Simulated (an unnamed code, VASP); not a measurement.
# NbTeS (2H-NbSTe bilayer, 2H (AA')): VASP beside the unnamed code, part 2 of 2

Wanted: the spread between two codes on one cell, functional and k mesh. The structure shown is the end of the unnamed-code relaxation below.

VASP 6.6.1 and the unnamed code.

So far: Starting point; the unnamed code: relaxation, LDA.

### Step 3. VASP: single point, LDA

Level of this step: LDA, zero-moment start; plane waves and PAW (Te, Nb_sv, S) (VASP).

The same cell, functional (in two slightly different forms), mesh and smearing now go to VASP, with its own data sets.

Lines of VASP's logs that name or quote its potential files are left out.

Input file INCAR:

```
SYSTEM = NbTeS
PREC = Accurate
ENCUT = 400
EDIFF = 1E-06
NELM = 200
ISMEAR = -1
SIGMA = 0.05
LREAL = .FALSE.
ALGO = Normal
GGA = CA
NBANDS = 34
ISPIN = 2
MAGMOM = -0 -0 -0 -0 -0 -0
LASPH = .TRUE.
LMAXMIX = 4
LORBIT = 11
LWAVE = .FALSE.
LCHARG = .FALSE.
ISIF = 2
LDIPOL = .TRUE.
IDIPOL = 3
DIPOL = 0.5 0.5 0.502
LVHAR = .TRUE.
GGA_COMPAT = .FALSE.
NELMDL = -8
KPAR = 2
```

Input file POSCAR:

```
NbTeS
1.0
    3.4471950016      0.0000000000      0.0000000000
   -1.7235975008      2.9853584432      0.0000000000
    0.0000000000      0.0000000000     51.0079885239
Te Nb S
2 2 2
Direct
    0.3333333333      0.6666666667      0.4043462688
    0.0000000000      0.0000000000      0.5299036451
    0.0000000000      0.0000000000      0.4423176898
    0.3333333333      0.6666666667      0.5681925281
    0.3333333333      0.6666666667      0.4700044915
    0.0000000000      0.0000000000      0.5954652088
```

Input file KPOINTS:

```
Automatic mesh
0
Gamma
12 12 1
0 0 0
```

PAW data sets: Te, Nb_sv and S (LDA family, release 64).

Launch:

```console
mpirun -np 2 vasp_std
```

Numbers of over 12 decimals in the logs are rounded to 6 here.

Output:

```text
[banner, memory and clock lines left out]
running    2 mpi-ranks, on    1 nodes
 distrk:  each k-point on    1 cores,    2 groups
 distr:  one band on    1 cores,    1 groups

 POSCAR found type information on POSCAR TeNbS
 POSCAR found :  3 types and       6 ions
 LDA part: xc-table for (Slater(with rela. corr.)+CA(PZ))
 , standard interpolation
|                                                                             |
|           W    W    AA    RRRRR   N    N  II  N    N   GGGG   !!!           |
|           W    W   A  A   R    R  NN   N  II  NN   N  G    G  !!!           |
|           W    W  A    A  R    R  N N  N  II  N N  N  G       !!!           |
|           W WW W  AAAAAA  RRRRR   N  N N  II  N  N N  G  GGG   !            |
|           WW  WW  A    A  R   R   N   NN  II  N   NN  G    G                |
|           W    W  A    A  R    R  N    N  II  N    N   GGGG   !!!           |
|                                                                             |
|     One of the lattice vectors is very long (>50 A), but AMIN is rather     |
|     large. This can spoil convergence since charge sloshing might occur     |
|     along the long lattice vector. If problems with convergence are         |
|     observed, try to decrease AMIN to a smaller value (e.g. 0.01).          |
|     Note: This warning only applies if the self-consistency cycle is        |
|     used.                                                                   |
|                                                                             |

 POSCAR, INCAR and KPOINTS ok, starting setup
 FFT: planning ... GRIDC
 FFT: planning ... GRID_SOFT
 FFT: planning ... GRID
 WAVECAR not read
 entering main loop
       N       E                     dE             d eps       ncg     rms          rms(c)
DAV:   1     0.384470381189E+03    0.38447E+03   -0.19347E+04  3288   0.918E+02
DAV:   2     0.700991338820E+01   -0.37746E+03   -0.36479E+03  3740   0.298E+02
DAV:   3    -0.423219510377E+02   -0.49332E+02   -0.48597E+02  4022   0.968E+01
DAV:   4    -0.462090798798E+02   -0.38871E+01   -0.38457E+01  4544   0.307E+01
DAV:   5    -0.463291841961E+02   -0.12010E+00   -0.11952E+00  4168   0.420E+00
DAV:   6    -0.463343733155E+02   -0.51891E-02   -0.51703E-02  4544   0.107E+00
DAV:   7    -0.463345034487E+02   -0.13013E-03   -0.12973E-03  4016   0.134E-01
DAV:   8    -0.463345155917E+02   -0.12143E-04   -0.12128E-04  4992   0.351E-02    0.164E+01
DAV:   9    -0.446332065805E+02    0.17013E+01   -0.74027E+00  4224   0.181E+01    0.902E+00
DAV:  10    -0.654483929882E+02   -0.20815E+02   -0.99893E+01  3966   0.275E+01    0.211E+01
DAV:  11    -0.444145765911E+02    0.21034E+02   -0.57885E+01  3916   0.221E+01    0.479E+00
DAV:  12    -0.439957190838E+02    0.41886E+00   -0.28593E+00  3382   0.896E+00    0.263E+00
DAV:  13    -0.440433114467E+02   -0.47592E-01   -0.56185E-01  4204   0.333E+00    0.140E+00
DAV:  14    -0.440417746759E+02    0.15368E-02   -0.67848E-01  3984   0.178E+00    0.124E+00
[...]
DAV:  32    -0.440207949500E+02   -0.39197E-04   -0.23925E-06  2370   0.541E-03    0.122E-02
DAV:  33    -0.440208039877E+02   -0.90377E-05   -0.94288E-07  2212   0.390E-03    0.101E-02
DAV:  34    -0.440208116107E+02   -0.76230E-05   -0.22770E-06  2002   0.498E-03    0.643E-03
DAV:  35    -0.440208154515E+02   -0.38409E-05   -0.83244E-07  1784   0.388E-03    0.416E-03
DAV:  36    -0.440208193918E+02   -0.39402E-05   -0.55817E-07  1768   0.363E-03    0.258E-03
DAV:  37    -0.440208217517E+02   -0.23600E-05   -0.29148E-07  1818   0.328E-03    0.197E-03
DAV:  38    -0.440208233274E+02   -0.15757E-05   -0.16863E-07  1574   0.293E-03    0.238E-03
DAV:  39    -0.440208238990E+02   -0.57163E-06   -0.11260E-07  1324   0.243E-03
   1 F= -.44020824E+02 E0= -.43987899E+02  d E =-.658497E-01  mag=     0.0001
```

Parts of OUTCAR (step 3):

```text
ion  position               nearest neighbor table
   1  0.333  0.667  0.404-   3 2.78   3 2.78   3 2.78
   2  0.000  0.000  0.530-   4 2.79   4 2.79   4 2.79
   3  0.000  0.000  0.442-   5 2.44   5 2.44   5 2.44   1 2.78   1 2.78   1 2.78
   4  0.333  0.667  0.568-   6 2.43   6 2.43   6 2.43   2 2.79   2 2.79   2 2.79
   5  0.333  0.667  0.470-   3 2.44   3 2.44   3 2.44
   6  0.000  0.000  0.595-   4 2.43   4 2.43   4 2.43

  LATTYP: Found a hexagonal cell.
 ALAT       =     3.4471950016
 C/A-ratio  =    14.7969547705

 Subroutine GETGRP returns: Found  6 space group operations
 (whereof  6 operations were pure point group operations)

The static configuration has the point symmetry C_3v.

 Found     19 irreducible k-points:

   k-points           NKPTS =     19   k-points in BZ     NKDIM =     19   number of bands    NBANDS=     34

   dimension x,y,z NGX =    24 NGY =   24 NGZ =  336
   dimension x,y,z NGXF=    48 NGYF=   48 NGZF=  672

   ENCUT  =  400.0 eV  29.40 Ry    5.42 a.u.   5.62  5.62 83.18*2*pi/ulx,y,z

   NELECT =      50.0000    total number of electrons

 k-points in reciprocal lattice and weights: Automatic mesh
   0.00000000  0.00000000  0.00000000       0.007
   0.08333333  0.00000000  0.00000000       0.042
   0.16666667  0.00000000  0.00000000       0.042
   0.25000000  0.00000000  0.00000000       0.042
   0.33333333  0.00000000  0.00000000       0.042
   0.41666667 -0.00000000  0.00000000       0.042
   0.50000000  0.00000000  0.00000000       0.021
   0.08333333  0.08333333  0.00000000       0.042
   0.16666667  0.08333333  0.00000000       0.083
[...]
0.33333333  0.25000000  0.00000000       0.083
   0.33333333  0.33333333  0.00000000       0.014

 dipolmoment           0.000000      0.000000      0.027582 electrons x Angstroem

 average (electrostatic) potential at core
       1 -96.8319       2 -96.8580       3 -90.6100       4 -90.6331       5 -94.0746
       6 -94.0561

 E-fermi :  -2.1901

 spin component 1
 k-point     1 :       0.0000    0.0000    0.0000
  band No.  band energies     occupation
    ...
     20      -3.6374      1.00000
     21      -2.5988      0.99972
     22      -2.5988      0.99972
     23      -2.5609      0.99940
     24      -2.5609      0.99940
     25      -1.3601      0.00000
     26      -0.9954      0.00000
     27       0.7437      0.00000
     28       0.7437      0.00000
     29       0.8407      0.00000
    ...

 k-point     2 :       0.0833    0.0000    0.0000
  band No.  band energies     occupation
    ...
     20      -3.6270      1.00000
     21      -2.7961      0.99999
     22      -2.7302      0.99998
     23      -2.6854      0.99995
     24      -2.6467      0.99989
     25      -1.4234      0.00000
     26      -1.2065      0.00000
     27       0.6878      0.00000
     28       0.7155      0.00000
     29       0.8224      0.00000
    ...

 k-point     3 :       0.1667    0.0000    0.0000
  band No.  band energies     occupation
    ...
     20      -3.8779      1.00000
     21      -3.2613      1.00000
     22      -3.1075      1.00000
     23      -2.8286      1.00000
     24      -2.7962      0.99999
     25      -1.7562      0.00017
     26      -1.7068      0.00006
     27       0.0922      0.00000
     28       0.2258      0.00000
     29       0.6643      0.00000
    ...

 k-point     4 :       0.2500    0.0000    0.0000
  band No.  band energies     occupation
    ...
     21      -3.7117      1.00000
     22      -3.3597      1.00000
     23      -2.8551      1.00000
     24      -2.8360      1.00000
     25      -2.3183      0.92854
     26      -2.1784      0.44182
     27      -0.2677      0.00000
     28       0.0034      0.00000
     29       0.3564      0.00000
     30       0.5471      0.00000
    ...

 k-point     5 :       0.3333    0.0000    0.0000
  band No.  band energies     occupation
    ...
     22      -3.5622      1.00000
     23      -2.7822      0.99999
     24      -2.7206      0.99998
     25      -2.6006      0.99973
     26      -2.4997      0.99796
     27      -0.1771      0.00000
     28       0.0803      0.00000
     29       0.2043      0.00000
     30       0.3407      0.00000
     31       1.3455      0.00000
    ...

 k-point     6 :       0.4167   -0.0000    0.0000
  band No.  band energies     occupation
    ...
     22      -3.6458      1.00000
     23      -2.7057      0.99997
     24      -2.6092      0.99977
     25      -2.5913      0.99967
     26      -2.5044      0.99814
     27       0.1046      0.00000
     28       0.2323      0.00000
     29       0.2929      0.00000
     30       0.3039      0.00000
     31       1.3824      0.00000
    ...

  Total       -0.1489315     -0.1489315     -0.0653574      0.0000000      0.0000000      0.0000000
  in kB       -0.4545658     -0.4545658     -0.1994824      0.0000000      0.0000000      0.0000000
  external PRESSURE =      -0.3695380 kB  Pullay stress =       0.0000000 kB

  energy-cutoff  :      400.00
  volume of cell :      524.93
      direct lattice vectors                 reciprocal lattice vectors
     3.447195002  0.000000000  0.000000000     0.290090929  0.167484076  0.000000000
    -1.723597501  2.985358443  0.000000000     0.000000000  0.334968152  0.000000000
     0.000000000  0.000000000 51.007988524     0.000000000  0.000000000  0.019604772

 POSITION                                       TOTAL-FORCE (eV/Angst)
 -----------------------------------------------------------------------------------
     -0.00000      1.99024     20.62489        -0.000000     -0.000000     -0.029360
      0.00000      0.00000     27.02932        -0.000000      0.000000     -0.023828
      0.00000      0.00000     22.56174         0.000000     -0.000000      0.027755
     -0.00000      1.99024     28.98236        -0.000000     -0.000000      0.019515
     -0.00000      1.99024     23.97398         0.000000      0.000000      0.001925
      0.00000      0.00000     30.37348         0.000000     -0.000000      0.003994
 -----------------------------------------------------------------------------------
    total drift:                                0.000000     -0.000000      0.000086

  FREE ENERGIE OF THE ION-ELECTRON SYSTEM (eV)
  ---------------------------------------------------
  free  energy   TOTEN  =       -44.0208238990 eV

  energy  without entropy=      -43.9549741628  energy(sigma->0) =      -43.98789903

 vacuum level on the upper side and lower side of the slab         3.513         3.028

 total charge
# of ion       s       p       d       tot
------------------------------------------
    1        1.393   2.016   0.060   3.469
    2        1.399   1.992   0.062   3.454
    3        2.158   6.026   2.491  10.675
    4        2.160   6.026   2.493  10.679
    5        1.347   2.368   0.000   3.715
    6        1.348   2.374   0.000   3.722
--------------------------------------------------
tot          9.805  20.801   5.107  35.714

 magnetization (x)
# of ion       s       p       d       tot
------------------------------------------
    1       -0.000   0.000   0.000   0.000
    2       -0.000   0.000   0.000   0.000
    3        0.000   0.000   0.000   0.000
    4       -0.000   0.000  -0.000  -0.000
    5       -0.000   0.000   0.000   0.000
    6        0.000   0.000   0.000   0.000
--------------------------------------------------
tot         -0.000   0.000   0.000   0.000

[... 3 further parts left out ...]
```

### Step 4. Side by side

Known differences besides the potentials themselves: the two LDA forms differ slightly; the unnamed code cuts the interaction across the vacuum, VASP repeats the sheet with a dipole correction (LDIPOL); the data sets hold 70 valence electrons in the unnamed code (on its default PAW (the set named soft_2) files) and 50 in VASP; the cutoff is 420 eV in the unnamed code and 400 eV in VASP; VASP's log shows a relativistic correction to its local exchange, the unnamed code's none. Total energies have different zeros and are not compared.

The largest component of a force difference here is 29 meV/Å. Where the cell holds vacuum, a pressure given here is an average over it and none of the material.

### Step 5. What came out

* r.m.s. force difference (single point, LDA): 12 meV/Å

**Reading.** The r.m.s. force difference is 12 meV/Å (single point, LDA), at about the 12 meV/Å picked in this series as the mark of a large difference. The data sets hold unlike numbers of valence electrons (70 in the unnamed code and 50 in VASP), so part of the differences may come from the potentials. How closely two codes agree says nothing of how well the functional describes the real material.

[Lines on the potential files, build, host, timing and source positions are cut from VASP's logs without a mark.]

[Logs are printed without paths, hosts, clocks, repeated set-up lines and the standing remarks that a program may print on its own settings, such as how far it seeks lower states.]

[Hosts, paths, dates, database ids (printed as entryN), source tags and the programs' standing remarks are cut or masked in the printed files.]

[VASP runs that did not converge can be left out without a line of their own.]
